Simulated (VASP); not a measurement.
SrCl2 in the fluorite structure, as a primitive cell of three atoms.

These are PBEsol GGA, VASP's PBE PAW potentials (set 64) (plane waves; VASP 6.6.1) values and carry that method's errors. Settings: 500 eV cut-off, 7×7×7 Γ-centred mesh, Gaussian smearing of 0.050 eV, potentials Sr_sv Cl.

Question: The ions, cell shape and volume at an external pressure of 45.0 GPa are relaxed. Give the cell that the relaxation ends in.

Answer: 
```xyz
3
Lattice="0.0000 2.9857 2.9857 2.9857 0.0000 2.9857 2.9857 2.9857 0.0000" Properties=species:S:1:pos:R:3 pbc="T T T"
Sr     0.0000     0.0000     0.0000
Cl     1.4929     1.4929     1.4929
Cl     4.4786     4.4786     4.4786
```
Space group Fm-3m (225), at a tolerance of 0.03 Å.

The compound is SrCl2 in the fluorite structure. This run relaxes it under an external pressure of 45 GPa. Symmetry was kept, so distortions that lower it aren't found. The fluorite structure is hypothetical at this pressure, since SrCl2 goes over to denser structures when compressed.
